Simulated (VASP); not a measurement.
# RbVCl3 (Pm-3m) in VASP: single point with PBE

Aim: the single point of RbVCl3 with PBE.

Program: VASP 6.6.1. These are calculated values, not measurements. Logs are shortened: lines on timing, memory, paths and dates and some standing lists are left out, and cuts for length are marked.

**1. The cell of the first run**

Symmetry: Pm-3m, No. 221, cubic system. Conventional cell: a = 5.025 Å, b = 5.025 Å, c = 5.025 Å, α = 90.00°, β = 90.00°, γ = 90.00°. Within 4.7 Å of Rb (site symmetry m-3m) lie 12 Cl at 3.55 Å and 8 V at 4.35 Å. Within 3.3 Å of V (site symmetry m-3m) lie 6 Cl at 2.51 Å. Cl (site symmetry 4/mmm) has 2 V at 2.51 Å within 3.3 Å.

**2. Single point, PBE, collinear spin, ferromagnetic start**

INCAR

```
  PREC = Accurate
  ENCUT = 520
  EDIFF = 1E-7
  ISMEAR = 0
  SIGMA = 0.02
  LREAL = F
  LASPH = T
  NELM = 150
  ALGO = Normal
  ISIF = 2
  LWAVE = F
  LCHARG = T
  ISPIN = 2
  MAGMOM = 0 2.67 0 0 0
  LORBIT = 11
  LMAXMIX = 4
  GGA = PE
  LELF = T
  LVHAR = T
  NBANDS = 34
```

KPOINTS

```
Automatic mesh
0
Gamma
  8 8 8
```

POSCAR

```
RbVCl3
1.0
    5.0251470771      0.0000000000      0.0000000000
    0.0000000000      5.0251470771      0.0000000000
    0.0000000000      0.0000000000      5.0251470771
Rb V Cl
1 1 3
Direct
    0.0000000000      0.0000000000      0.0000000000
    0.5000000000      0.5000000000      0.5000000000
    0.5000000000      0.5000000000      0.0000000000
    0.5000000000      0.0000000000      0.5000000000
    0.0000000000      0.5000000000      0.5000000000
```

Potentials or basis: VASP PAW PBE potentials, release 64 (Rb_sv, V_sv, Cl).

Launch:

```bash
cat potpaw_PBE.64/Rb_sv/POTCAR potpaw_PBE.64/V_sv/POTCAR potpaw_PBE.64/Cl/POTCAR > POTCAR
mpirun -np 1 vasp_std > vasp.out
```

OUTCAR:

```text
PREC = Accurate
   ENCUT = 520
   EDIFF = 1E-7
   ISMEAR = 0
   LREAL = F
   LASPH = T
   NELM = 150
   ISIF = 2
   ISPIN = 2
   LORBIT = 11
   GGA = PE

 ion  position               nearest neighbor table
   1  0.000  0.000  0.000-   3 3.55   4 3.55   5 3.55   4 3.55   5 3.55   3 3.55   5 3.55   5 3.55
                             3 3.55   4 3.55   4 3.55   3 3.55   2 4.35   2 4.35   2 4.35   2 4.35
   2  0.500  0.500  0.500-   3 2.51   4 2.51   5 2.51   3 2.51   4 2.51   5 2.51   1 4.35   1 4.35
                             1 4.35   1 4.35   1 4.35   1 4.35   1 4.35   1 4.35
   3  0.500  0.500  0.000-   2 2.51   2 2.51   1 3.55   1 3.55   1 3.55   1 3.55
   4  0.500  0.000  0.500-   2 2.51   2 2.51   1 3.55   1 3.55   1 3.55   1 3.55
   5  0.000  0.500  0.500-   2 2.51   2 2.51   1 3.55   1 3.55   1 3.55   1 3.55

  LATTYP: Found a simple cubic cell.
 ALAT       =     5.0251470771

  Lattice vectors:

 A1 = (   5.0251470771,   0.0000000000,   0.0000000000)
 A2 = (   0.0000000000,   5.0251470771,   0.0000000000)
 A3 = (   0.0000000000,   0.0000000000,   5.0251470771)

Analysis of symmetry for initial positions (statically):
=====================================================================
 Subroutine PRICEL returns:
 Original cell was already a primitive cell.

 Routine SETGRP: Setting up the symmetry group for a
 simple cubic supercell.

 Subroutine GETGRP returns: Found 48 space group operations
 (whereof 48 operations were pure point group operations)
 out of a pool of 48 trial point group operations.

The static configuration has the point symmetry O_h .

Analysis of symmetry for dynamics (positions and initial velocities):
=====================================================================
 Subroutine PRICEL returns:
 Original cell was already a primitive cell.

 Routine SETGRP: Setting up the symmetry group for a
 simple cubic supercell.

 Subroutine GETGRP returns: Found 48 space group operations
 (whereof 48 operations were pure point group operations)
 out of a pool of 48 trial point group operations.

The dynamic configuration has the point symmetry O_h .

Analysis of structural, dynamic, and magnetic symmetry:
=====================================================================
 Subroutine PRICEL returns:
 Original cell was already a primitive cell.

 Routine SETGRP: Setting up the symmetry group for a
 simple cubic supercell.

 Subroutine GETGRP returns: Found 48 space group operations
 (whereof 48 operations were pure point group operations)
 out of a pool of 48 trial point group operations.

The overall configuration has the point symmetry O_h .

 Subroutine INISYM returns: Found 48 space group operations
 (whereof 48 operations are pure point group operations),
 and found     1 'primitive' translations

----------------------------------------------------------------------------------------

                                     Primitive cell

  volume of cell :     126.8955

  direct lattice vectors                    reciprocal lattice vectors
     5.025147077  0.000000000  0.000000000     0.198999151  0.000000000  0.000000000
     0.000000000  5.025147077  0.000000000     0.000000000  0.198999151  0.000000000
     0.000000000  0.000000000  5.025147077     0.000000000  0.000000000  0.198999151

  length of vectors
     5.025147077  5.025147077  5.025147077     0.198999151  0.198999151  0.198999151

  position of ions in fractional coordinates (direct lattice)
     0.000000000  0.000000000  0.000000000
     0.500000000  0.500000000  0.500000000
     0.500000000  0.500000000  0.000000000
     0.500000000  0.000000000  0.500000000
     0.000000000  0.500000000  0.500000000

  ion indices of the primitive-cell ions
   primitive index   ion index
                 1           1
                 2           2
                 3           3
                 4           4
                 5           5

----------------------------------------------------------------------------------------
[... 28 lines left out ...]
  0.125000  0.000000  0.000000      6.000000
  0.250000  0.000000  0.000000      6.000000
  0.375000  0.000000  0.000000      6.000000
  0.500000  0.000000  0.000000      3.000000
  0.125000  0.125000  0.000000     12.000000
[... 16 lines left out ...]
  0.375000  0.375000  0.125000     24.000000
  0.500000  0.375000  0.125000     24.000000
 [... further k-points ...]
   k-points           NKPTS =     35   k-points in BZ     NKDIM =     35   number of bands    NBANDS=     34
   number of dos      NEDOS =    301   number of ions     NIONS =      5
   total plane-waves  NPLWV =  64000
   dimension x,y,z NGX =    40 NGY =   40 NGZ =   40
   dimension x,y,z NGXF=    80 NGYF=   80 NGZF=   80
   ions per type =               1   1   3
   NGX,Y,Z   is equivalent  to a cutoff of  13.23, 13.23, 13.23 a.u.
   NGXF,Y,Z  is equivalent  to a cutoff of  26.47, 26.47, 26.47 a.u.
 SYSTEM =  unknown system
   PREC   = accura    normal or accurate (medium, high low for compatibility)
   ISTART =      0    job   : 0-new  1-cont  2-samecut
   ICHARG =      2    charge: 1-file 2-atom 10-const
   ISPIN  =      2    spin polarized calculation?
   LNONCOLLINEAR =      F non collinear calculations
   LSORBIT =      F    spin-orbit coupling
   LASPH  =      T    aspherical Exc in radial PAW
   ENCUT  =  520.0 eV  38.22 Ry    6.18 a.u.   9.34  9.34  9.34*2*pi/ulx,y,z
   NELM   =    150;   NELMIN=  2; NELMDL= -5     # of ELM steps
   EDIFF  = 0.1E-06   stopping-criterion for ELM
   LREAL  =      F    real-space projection
   EDIFFG = 0.1E-05   stopping-criterion for IOM
   NSW    =      0    number of steps for IOM
   IBRION =     -1    ionic relax: 0-MD 1-quasi-New 2-CG
   NFREE  =      0    steps in history (QN), initial steepest desc. (CG)
   ISIF   =      2    stress and relaxation
   ISYM   =      2    0-nonsym 1-usesym 2-fastsym
   POTIM  = 0.5000    time-step for ionic-motion
   TEBEG  =    0.0;   TEEND  =   0.0 temperature during run
   PSTRESS=    0.0 pullay stress
   NELECT =      43.0000    total number of electrons
   NUPDOWN=      -1.0000    fix difference up-down
   EMIN   =  10.00;   EMAX   =-10.00  energy-range for DOS
   EFERMI =   0.00;   METHOD = LEGACY
   ISMEAR =     0;   SIGMA  =   0.02  broadening in eV -4-tet -1-fermi 0-gaus
   EFERMI_NEDOS =   21; number of points for ismear=-14 and -15
   IALGO  =     38    algorithm
   IMIX   =      4    mixing-type and parameters
     AMIX     =   0.40;   BMIX     =  1.00
     AMIX_MAG =   1.60;   BMIX_MAG =  1.00
  volume/ion in A,a.u.               =      25.38       171.27
  Fermi-wavevector in a.u.,A,eV,Ry     =   1.141341  2.156822 17.723765  1.302660
  Thomas-Fermi vector in A             =   2.278042
   LORBIT       =     11    0 simple, 1 ext, 2 COOP (PROOUT), +10 PAW based schemes
   GGA     = PE    functional components
   LHFCALC =     F    Hartree Fock is set to
   AEXX    =    0.0000 exact exchange contribution
   IVDW    =     0    specifies the selected vdW correction
   LEPSILON=     F    determine dielectric tensor
   LRPA    =     F    only Hartree local field effects (RPA)
 spin polarized calculation
 Gauss-broadening in eV      SIGMA  =   0.02
  energy-cutoff  :      520.00
  volume of cell :      126.90
 maximum number of plane-waves:      3450
 NGX is ok and might be reduce to    40
   NGX = 19   NGY = 19   NGZ = 19

 number of electron      42.9999998 magnetization       3.0000005

 Free energy of the ion-electron system (eV)
  ---------------------------------------------------
  ext. energy  EPLUGINS =         0.00000000
  ---------------------------------------------------
  free energy    TOTEN  =       -22.68428176 eV

  energy without entropy =      -22.68428176  energy(sigma->0) =      -22.68428176

 E-fermi :   3.5049     XC(G=0):  -8.7033

 val. band max:        3.3065480073   @ k =   0.5000   0.5000   0.5000
 cond. band min:       3.6382981315   @ k =   0.0000   0.0000   0.0000
 fundamental gap:      0.3317501242
 Fermi energy:         3.5048597440

 spin component 1

 k-point     1 :       0.0000    0.0000    0.0000
  band No.  band energies     occupation
      1     -61.7421      1.00000
      2     -35.6361      1.00000
      3     -35.6358      1.00000
      4     -35.6358      1.00000
      5     -23.7099      1.00000
      6     -13.1606      1.00000
[... 853 lines left out ...]
     32      10.3785      0.00000
     33      10.6364      0.00000

 [... further k-points ...]

 spin component 2

 k-point     1 :       0.0000    0.0000    0.0000
  band No.  band energies     occupation
      1     -59.1854      1.00000
      2     -33.1059      1.00000
      3     -33.1059      1.00000
      4     -33.1059      1.00000
      5     -23.7088      1.00000
      6     -13.1116      1.00000
[... 853 lines left out ...]
     32      10.5067      0.00000
     33      10.8142      0.00000

 [... further k-points ...]

 [bands above 33 left out]

------------------------ aborting loop because EDIFF is reached ----------------------------------------

  FORCE on cell =-STRESS in cart. coord.  units (eV):
  Direction    XX          YY          ZZ          XY          YZ          ZX
  --------------------------------------------------------------------------------------
  -------------------------------------------------------------------------------------
  Total        0.0059720      0.0059720      0.0059720      0.0000000      0.0000000      0.0000000
  in kB        0.0754018      0.0754018      0.0754018      0.0000000      0.0000000      0.0000000
  external PRESSURE =       0.0754018 kB  Pullay stress =       0.0000000 kB

 VOLUME and BASIS-vectors are now :
 -----------------------------------------------------------------------------
  energy-cutoff  :      520.00
  volume of cell :      126.90
      direct lattice vectors                 reciprocal lattice vectors
     5.025147077  0.000000000  0.000000000     0.198999151  0.000000000  0.000000000
     0.000000000  5.025147077  0.000000000     0.000000000  0.198999151  0.000000000
     0.000000000  0.000000000  5.025147077     0.000000000  0.000000000  0.198999151

 POSITION                                       TOTAL-FORCE (eV/Angst)
 -----------------------------------------------------------------------------------
      0.00000      0.00000      0.00000         0.000000      0.000000      0.000000
      2.51257      2.51257      2.51257         0.000000      0.000000      0.000000
      2.51257      2.51257      0.00000         0.000000      0.000000      0.000000
      2.51257      0.00000      2.51257         0.000000      0.000000      0.000000
      0.00000      2.51257      2.51257         0.000000      0.000000      0.000000
 -----------------------------------------------------------------------------------
    total drift:                                0.000000      0.000000     -0.000000

  FREE ENERGIE OF THE ION-ELECTRON SYSTEM (eV)
  ---------------------------------------------------
  free  energy   TOTEN  =       -22.6842817571 eV

  energy  without entropy=      -22.6842817571  energy(sigma->0) =      -22.68428176

 total charge

# of ion       s       p       d       tot
------------------------------------------
    1        1.935   5.354   0.016   7.305
    2        2.135   6.087   3.064  11.286
    3        1.588   3.570   0.000   5.158
    4        1.588   3.570   0.000   5.158
    5        1.588   3.570   0.000   5.158
--------------------------------------------------
tot          8.834  22.152   3.079  34.066

 magnetization (x)

# of ion       s       p       d       tot
------------------------------------------
    1        0.000   0.000   0.001   0.001
    2        0.016   0.013   2.579   2.607
    3       -0.001   0.003   0.000   0.002
    4       -0.001   0.003   0.000   0.002
    5       -0.001   0.003   0.000   0.002
--------------------------------------------------
tot          0.013   0.024   2.579   2.616
```

Run time: 4.2 min. Hardware: 1 thread of AMD EPYC 7R13 (Zen 3), shared host; peak memory 0.4 GiB.

Results:

- Free energy: -22.6843 eV
- Pressure: 0.0 GPa
- Band gap on the k mesh: 0.33 eV (least direct gap 0.62 eV)
- Net moment: 3.00 μB per cell
- Site moments: Rb +0.00; V +2.61; Cl +0.00 μB
- Valence electrons inside the program's atomic spheres: Rb 7.30; V 11.29; Cl 5.16
